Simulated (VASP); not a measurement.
Output of a VASP run:

File OSZICAR:
```
       N       E                     dE             d eps       ncg     rms          rms(c)
DAV:   1     0.226952995512E+03    0.22695E+03   -0.11181E+04  2744   0.125E+03
DAV:   2     0.120531051477E+02   -0.21490E+03   -0.20997E+03  3234   0.312E+02
DAV:   3    -0.816561001748E+01   -0.20219E+02   -0.20039E+02  3508   0.105E+02
DAV:   4    -0.884115828410E+01   -0.67555E+00   -0.67479E+00  3704   0.247E+01
DAV:   5    -0.885224786610E+01   -0.11090E-01   -0.11089E-01  3430   0.263E+00    0.314E+00
DAV:   6    -0.862522754042E+01    0.22702E+00   -0.57558E-01  3426   0.524E+00    0.213E+00
DAV:   7    -0.861766952886E+01    0.75580E-02   -0.21535E-01  3284   0.237E+00    0.111E+00
DAV:   8    -0.862080756531E+01   -0.31380E-02   -0.27333E-02  2814   0.157E+00    0.222E-01
DAV:   9    -0.862073568430E+01    0.71881E-04   -0.43774E-03  2948   0.530E-01    0.955E-02
DAV:  10    -0.862089798351E+01   -0.16230E-03   -0.51787E-04  2920   0.184E-01    0.334E-02
DAV:  11    -0.862092949090E+01   -0.31507E-04   -0.74738E-05  3056   0.517E-02    0.140E-02
DAV:  12    -0.862092945809E+01    0.32804E-07   -0.15910E-05  3268   0.237E-02    0.543E-03
DAV:  13    -0.862092968040E+01   -0.22230E-06   -0.15020E-06  3002   0.678E-03    0.369E-03
DAV:  14    -0.862092965657E+01    0.23827E-07   -0.35122E-07  2446   0.384E-03
   1 F= -.86209297E+01 E0= -.86209297E+01  d E =-.862093E+01
       N       E                     dE             d eps       ncg     rms          rms(c)
DAV:   1    -0.862095543459E+01   -0.25754E-04   -0.12274E-03  2748   0.141E-01    0.114E-02
DAV:   2    -0.862095986481E+01   -0.44302E-05   -0.48604E-05  2832   0.384E-02    0.342E-03
DAV:   3    -0.862095988161E+01   -0.16796E-07   -0.98726E-07  3432   0.728E-03
   2 F= -.86209599E+01 E0= -.86209599E+01  d E =-.302250E-04
       N       E                     dE             d eps       ncg     rms          rms(c)
DAV:   1    -0.862098514227E+01   -0.25277E-04   -0.10954E-02  2736   0.420E-01    0.331E-02
DAV:   2    -0.862102414271E+01   -0.39000E-04   -0.43049E-04  2806   0.115E-01    0.108E-02
DAV:   3    -0.862102395641E+01    0.18630E-06   -0.88066E-06  3356   0.218E-02    0.857E-03
DAV:   4    -0.862102383869E+01    0.11772E-06   -0.13240E-06  3196   0.673E-03    0.411E-03
DAV:   5    -0.862102404134E+01   -0.20266E-06   -0.37665E-07  2860   0.335E-03    0.772E-04
DAV:   6    -0.862102410406E+01   -0.62715E-07   -0.21277E-08  1430   0.108E-03
   3 F= -.86210241E+01 E0= -.86210241E+01  d E =-.944475E-04
```

File OUTCAR:
```
------------------------ aborting loop because EDIFF is reached ----------------------------------------
  FORCE on cell =-STRESS in cart. coord.  units (eV):
  Direction    XX          YY          ZZ          XY          YZ          ZX
  --------------------------------------------------------------------------------------
  Total       -0.0133756     -0.0131363      0.0224937      0.0437546      0.0000141      0.0243758
  in kB       -0.1473847     -0.1447473      0.2478550      0.4821268      0.0001554      0.2685942
  external PRESSURE =      -0.0147590 kB  Pullay stress =       0.0000000 kB
  volume of cell :      145.40
      direct lattice vectors                 reciprocal lattice vectors
     2.349349758 -4.057497212  0.000000000     0.213439222 -0.122872941  0.000000000
     2.329091512  4.045801109  0.000000000     0.214056259  0.123941680  0.000000000
     0.000000000  0.000000000  7.670836437     0.000000000  0.000000000  0.130363880
  FREE ENERGIE OF THE ION-ELECTRON SYSTEM (eV)
  ---------------------------------------------------
  free  energy   TOTEN  =        -8.6210241041 eV

  energy  without entropy=       -8.6210241041  energy(sigma->0) =       -8.62102410

 reached required accuracy - stopping structural energy minimisation
```
(Selected blocks of OUTCAR.)

POSCAR:
```
PbI2
1
    2.3493497577    -4.0574972118     0.0000000000
    2.3290915119     4.0458011086     0.0000000000
    0.0000000000     0.0000000000     7.6708364372
Pb I
1 2
Direct
  0.0000000000   0.0000000000   0.0000000000
  0.3333330000   0.6666670000   0.2424428364
  0.6666670000   0.3333330000   0.7575571636
```

Question: Write an INCAR and KPOINTS that could have produced this output.

Answer: One answer among several that fit: the input of the run itself, PBE GGA, plane waves, VASP's PBE PAW potentials (set 64).

### INCAR
```
SYSTEM = PbI2
PREC = Accurate
ENCUT = 480
EDIFF = 1E-7
NELM = 100
ALGO = Normal
LREAL = .FALSE.
LASPH = .TRUE.
ISMEAR = 0
SIGMA = 0.05
GGA = PE
LMAXMIX = 4
LWAVE = .FALSE.
LCHARG = .FALSE.
ISIF = 2
IBRION = 2
NSW = 30
EDIFFG = -0.01
```

KPOINTS:
```
Automatic mesh
0
Gamma
6 6 4
0 0 0
```

POTCAR, in this order: Pb_d I (PBE.64 set). Program: vasp_std.

Without a dispersion term in the relaxation, distances and binding between the weakly bound layers, chains or molecules are unreliable, and so is what depends on them.

The compound is PbI2 in the 1T layered structure. This cell was strained or had an atom moved on purpose. Symmetry was kept, so distortions that lower it aren't found.
